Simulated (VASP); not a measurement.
Here is the system:

```yaml
crystal:
  lattice:
    - [3.90234, 0.00000, 0.00000]
    - [-1.95117, 3.37953, 0.00000]
    - [0.00000, 0.00000, 6.73220]
  atoms:
    - { symbol: Sm, position: [0.33333, 0.66667, 0.28142] }
    - { symbol: Sm, position: [0.66667, 0.33333, 0.71858] }
    - { symbol: S, position: [0.00000, 0.00000, 0.00000] }
    - { symbol: O, position: [0.33333, 0.66667, 0.62930] }
    - { symbol: O, position: [0.66667, 0.33333, 0.37070] }
```

The numbers are results of PBEsol GGA, VASP's PBE PAW potentials (set 64) (plane waves; VASP), not measurements. Settings: 400 eV cut-off, 5×5×3 Γ-centred mesh, Fermi-Dirac smearing of 0.020 eV, potentials Sm S O.

At this cut-off the stress carries a Pulay error, which pulls relaxed volumes low. The run has a spin-polarised start. The Sm moments end parallel (10 μB per cell). Other spin orders were not tried in this run. The Sm 4f electrons are in the valence with no Hubbard U, and the run ends as a metal, though the real compound is an insulator. The forces and stress belong to this metallic state.

Task: Give the force on each atom (eV/Å).

Result: 
```
atom     Fx     Fy      Fz
----  -----  -----  ------
Sm1   0.000  0.000   0.103
Sm2   0.000  0.000  -0.103
S3    0.000  0.000   0.000
O4    0.000  0.000  -0.063
O5    0.000  0.000   0.063
```

Task: Give the stress tensor in GPa (positive for a compressed cell).

Result: 
```
-7.02   0.00   0.00
 0.00  -7.02   0.00
 0.00   0.00  -7.24
```
The pressure is its mean diagonal, -7.10 GPa.

The structure comes from a computed database's Sm2SO2 entry; how it stands against other phases isn't given here. The cell was not relaxed at this level. The k-mesh is coarse (spacing up to 0.37 per Å, 2π included), so the numbers may not be converged in it.
